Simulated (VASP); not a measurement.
Consider the following.

```
TiS2
1.0
    1.73910    -3.01221     0.00000
    1.73910     3.01221     0.00000
    0.00000     0.00000     5.81400
Ti S
1 2
Cartesian
  0.00000   0.00000   0.00000
  1.73910   1.00407   1.45350
  1.73910  -1.00407   4.36050
```

Method: PBE GGA + U (Dudarev), VASP's PBE PAW potentials (set 64) (plane waves; VASP). Settings: 400 eV cut-off, 9×9×5 Γ-centred mesh, first-order Methfessel-Paxton smearing of 0.10 eV, potentials Ti_sv S, U − J: Ti 2.00 eV.

Q: Give the stress tensor in GPa (positive for a compressed cell).

A: 
```
-3.32   0.00   0.00
 0.00  -3.32   0.00
 0.00   0.00  -3.22
```
The pressure is its mean diagonal, -3.29 GPa.

The compound is TiS2 in the 1T layered structure. The cell was not relaxed at this level. The run is one of a series of settings (LDAU = .TRUE., LDAUJ = 0 0, LDAUL = 2 -1, LDAUTYPE = 2, LDAUU = 2.0 0 against the base run), some of them coarse on purpose.
